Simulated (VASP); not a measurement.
# KZrO3 (Pm-3m) in VASP: single point with PBEsol

Aim: the single point of KZrO3 with PBEsol.

Program: VASP 6.6.1. These are calculated values, not measurements. Logs are shortened: lines on timing, memory, paths and dates and some standing lists are left out, and cuts for length are marked.

**1. The cell of the first run**

Symmetry: Pm-3m, No. 221, cubic system. The conventional cell has a = 4.182 Å, b = 4.182 Å, c = 4.182 Å, α = 90.00°, β = 90.00°, γ = 90.00°. K (site symmetry m-3m) has 12 O at 2.96 Å and 8 Zr at 3.62 Å within 3.9 Å. Zr (site symmetry m-3m) has 6 O at 2.09 Å within 2.8 Å. Within 2.8 Å of O (site symmetry 4/mmm) lie 2 Zr at 2.09 Å.

**2. Single point, PBEsol**

Input file INCAR:

```
SYSTEM = KZrO3
PREC = Accurate
ENCUT = 600
EDIFF = 1E-6
ISMEAR = -1
SIGMA = 0.1
LREAL = .FALSE.
LASPH = .TRUE.
NELM = 120
ALGO = Normal
ISIF = 2
LWAVE = .FALSE.
LCHARG = .FALSE.
GGA = PS
NBANDS = 28
GGA_COMPAT = .FALSE.
```

Input file KPOINTS:

```
regular mesh
0
G
  4 4 4
  0 0 0
```

Input file POSCAR:

```
KZrO3
1.0
    4.1818288442      0.0000000000      0.0000000000
    0.0000000000      4.1818288442      0.0000000000
    0.0000000000      0.0000000000      4.1818288442
K Zr O
1 1 3
Direct
    0.0000000000      0.0000000000      0.0000000000
    0.5000000000      0.5000000000      0.5000000000
    0.5000000000      0.5000000000      0.0000000000
    0.0000000000      0.5000000000      0.5000000000
    0.5000000000      0.0000000000      0.5000000000
```

Potentials or basis: VASP PAW PBE potentials, release 64 (K_sv, Zr_sv, O).

Launch:

```sh
$ cat potpaw_PBE.64/K_sv/POTCAR potpaw_PBE.64/Zr_sv/POTCAR potpaw_PBE.64/O/POTCAR > POTCAR
$ mpirun -np 1 vasp_std > vasp.out
```

OUTCAR:

```text
SYSTEM = KZrO3
   PREC = Accurate
   ENCUT = 600
   EDIFF = 1E-6
   ISMEAR = -1
   LREAL = .FALSE.
   LASPH = .TRUE.
   NELM = 120
   ISIF = 2
   GGA = PS

 ion  position               nearest neighbor table
   1  0.000  0.000  0.000-   2 3.62   2 3.62   2 3.62   2 3.62   2 3.62   2 3.62   2 3.62   2 3.62

   2  0.500  0.500  0.500-   3 2.09   4 2.09   5 2.09   3 2.09   5 2.09   4 2.09   1 3.62   1 3.62
                             1 3.62   1 3.62   1 3.62   1 3.62   1 3.62   1 3.62
   3  0.500  0.500  0.000-   2 2.09   2 2.09
   4  0.000  0.500  0.500-   2 2.09   2 2.09
   5  0.500  0.000  0.500-   2 2.09   2 2.09

  LATTYP: Found a simple cubic cell.
 ALAT       =     4.1818288442

  Lattice vectors:

 A1 = (   4.1818288442,   0.0000000000,   0.0000000000)
 A2 = (   0.0000000000,   4.1818288442,   0.0000000000)
 A3 = (   0.0000000000,   0.0000000000,   4.1818288442)

Analysis of symmetry for initial positions (statically):
=====================================================================
 Subroutine PRICEL returns:
 Original cell was already a primitive cell.

 Routine SETGRP: Setting up the symmetry group for a
 simple cubic supercell.

 Subroutine GETGRP returns: Found 48 space group operations
 (whereof 48 operations were pure point group operations)
 out of a pool of 48 trial point group operations.

The static configuration has the point symmetry O_h .

Analysis of symmetry for dynamics (positions and initial velocities):
=====================================================================
 Subroutine PRICEL returns:
 Original cell was already a primitive cell.

 Routine SETGRP: Setting up the symmetry group for a
 simple cubic supercell.

 Subroutine GETGRP returns: Found 48 space group operations
 (whereof 48 operations were pure point group operations)
 out of a pool of 48 trial point group operations.

The dynamic configuration has the point symmetry O_h .

 Subroutine INISYM returns: Found 48 space group operations
 (whereof 48 operations are pure point group operations),
 and found     1 'primitive' translations

----------------------------------------------------------------------------------------

                                     Primitive cell

  volume of cell :      73.1305

  direct lattice vectors                    reciprocal lattice vectors
[... 69 lines left out ...]
   PREC   = accura    normal or accurate (medium, high low for compatibility)
   ISTART =      0    job   : 0-new  1-cont  2-samecut
   ICHARG =      2    charge: 1-file 2-atom 10-const
   ISPIN  =      1    spin polarized calculation?
   LNONCOLLINEAR =      F non collinear calculations
   LSORBIT =      F    spin-orbit coupling
   LASPH  =      T    aspherical Exc in radial PAW
   ENCUT  =  600.0 eV  44.10 Ry    6.64 a.u.   8.35  8.35  8.35*2*pi/ulx,y,z
   NELM   =    120;   NELMIN=  2; NELMDL= -5     # of ELM steps
   EDIFF  = 0.1E-05   stopping-criterion for ELM
   LREAL  =      F    real-space projection
[... 7 lines left out ...]
   TEBEG  =    0.0;   TEEND  =   0.0 temperature during run
   PSTRESS=    0.0 pullay stress
   NELECT =      39.0000    total number of electrons
   NUPDOWN=      -1.0000    fix difference up-down
   EMIN   =  10.00;   EMAX   =-10.00  energy-range for DOS
   EFERMI =   0.00;   METHOD = LEGACY
   ISMEAR =    -1;   SIGMA  =   0.10  broadening in eV -4-tet -1-fermi 0-gaus
   EFERMI_NEDOS =   21; number of points for ismear=-14 and -15
   IALGO  =     38    algorithm
   IMIX   =      4    mixing-type and parameters
     AMIX     =   0.40;   BMIX     =  1.00
     AMIX_MAG =   1.60;   BMIX_MAG =  1.00
  volume/ion in A,a.u.               =      14.63        98.70
  Fermi-wavevector in a.u.,A,eV,Ry     =   1.327588  2.508778 23.980145  1.762491
  Thomas-Fermi vector in A             =   2.456889
   LORBIT       =      0    0 simple, 1 ext, 2 COOP (PROOUT), +10 PAW based schemes
   GGA     = PS    functional components
   LHFCALC =     F    Hartree Fock is set to
   AEXX    =    0.0000 exact exchange contribution
   IVDW    =     0    specifies the selected vdW correction
   LEPSILON=     F    determine dielectric tensor
   LRPA    =     F    only Hartree local field effects (RPA)
 non-spin polarized calculation
  energy-cutoff  :      600.00
  volume of cell :       73.13
 maximum number of plane-waves:      2469
 NGX is ok and might be reduce to    36
   NGX = 17   NGY = 17   NGZ = 17

 number of electron      39.0000005 magnetization

 Free energy of the ion-electron system (eV)
  ---------------------------------------------------
  ext. energy  EPLUGINS =         0.00000000
  ---------------------------------------------------
  free energy    TOTEN  =       -38.20788507 eV

  energy without entropy =      -38.04661376  energy(sigma->0) =      -38.12724941

 E-fermi :   1.6538     XC(G=0): -10.3164

 val. band max:        1.6341605237   @ k =   0.5000   0.2500   0.2500
 cond. band min:       1.9495274507   @ k =   0.5000   0.5000   0.0000
 fundamental gap:      0.3153669270
 Fermi energy:         1.6538009690

 k-point     1 :       0.0000    0.0000    0.0000
  band No.  band energies     occupation
      1     -44.9365      2.00000
      2     -25.3321      2.00000
      3     -23.1282      2.00000
      4     -23.1282      2.00000
      5     -23.1282      2.00000
      6     -14.4733      2.00000
[... 299 lines left out ...]
     27      11.8311      0.00000
     28      13.6885      0.00000

------------------------ aborting loop because EDIFF is reached ----------------------------------------

  FORCE on cell =-STRESS in cart. coord.  units (eV):
  Direction    XX          YY          ZZ          XY          YZ          ZX
  --------------------------------------------------------------------------------------
  -------------------------------------------------------------------------------------
  Total       -0.5077522     -0.5077522     -0.5077522     -0.0000000     -0.0000000     -0.0000000
  in kB      -11.1240676    -11.1240676    -11.1240676     -0.0000000     -0.0000000     -0.0000000
  external PRESSURE =     -11.1240676 kB  Pullay stress =       0.0000000 kB

 VOLUME and BASIS-vectors are now :
 -----------------------------------------------------------------------------
  energy-cutoff  :      600.00
  volume of cell :       73.13
      direct lattice vectors                 reciprocal lattice vectors
     4.181828844  0.000000000  0.000000000     0.239129825  0.000000000  0.000000000
     0.000000000  4.181828844  0.000000000     0.000000000  0.239129825  0.000000000
     0.000000000  0.000000000  4.181828844     0.000000000  0.000000000  0.239129825

 POSITION                                       TOTAL-FORCE (eV/Angst)
 -----------------------------------------------------------------------------------
      0.00000      0.00000      0.00000         0.000000      0.000000      0.000000
      2.09091      2.09091      2.09091         0.000000      0.000000      0.000000
      2.09091      2.09091      0.00000         0.000000      0.000000      0.000000
      0.00000      2.09091      2.09091         0.000000      0.000000      0.000000
      2.09091      0.00000      2.09091         0.000000      0.000000      0.000000
 -----------------------------------------------------------------------------------
    total drift:                                0.000000      0.000000      0.000000

  FREE ENERGIE OF THE ION-ELECTRON SYSTEM (eV)
  ---------------------------------------------------
  free  energy   TOTEN  =       -38.2078850679 eV

  energy  without entropy=      -38.0466137602  energy(sigma->0) =      -38.12724941
```

stdout:

```text
POSCAR found type information on POSCAR K ZrO
 POSCAR found :  3 types and       5 ions
 scaLAPACK will be used
 -----------------------------------------------------------------------------
|                                                                             |
|                                                                             |
|     You enforced a specific xc type in the INCAR file but a different       |
|     I HOPE YOU KNOW WHAT YOU ARE DOING!                                     |
|                                                                             |
 -----------------------------------------------------------------------------

 LDA part: xc-table for (Slater+PW92), standard interpolation
 POSCAR, INCAR and KPOINTS ok, starting setup
 FFT: planning ... GRIDC
 FFT: planning ... GRID_SOFT
 FFT: planning ... GRID
 WAVECAR not read
 entering main loop
```

Run time: 24 s. Hardware: 1 thread of Intel Xeon 8481C, shared host; peak memory 0.21 GiB.

Results:

```yaml
Free_energy: -38.2079 eV
Pressure: -1.1 GPa
Band_gap_on_the_k_mesh: zero (an odd number of electrons rules out a gap without spin polarisation)
```

Levels at points of the mesh, in eV from the Fermi level:
| k point | band 18 | band 19 | band 20 | band 21 | band 22 | band 23 |
| --- | --- | --- | --- | --- | --- | --- |
| (0.00, 0.00, 0.00) | -0.09 | -0.09 | -0.09 | 4.02 | 4.02 | 4.02 |
| (0.50, 0.00, 0.00) | -0.91 | -0.22 | -0.22 | 4.20 | 6.10 | 6.10 |
| (0.50, 0.50, 0.00) | -0.90 | -0.57 | 0.30 | 6.12 | 6.12 | 7.30 |
| (0.50, 0.50, 0.50) | 0.33 | 0.33 | 0.33 | 7.40 | 7.40 | 7.40 |

Caveat: the k points lie up to 0.38 Å⁻¹ apart, too coarse for converged energies and pressures of a metal; the PAW data sets were made with another functional, which shifts forces and pressure a little; an odd number of electrons without spin polarisation forces a metal; a magnetic or distorted state may lie lower.

The gap in the log of VASP goes by the Fermi energy; the results here count the filled bands.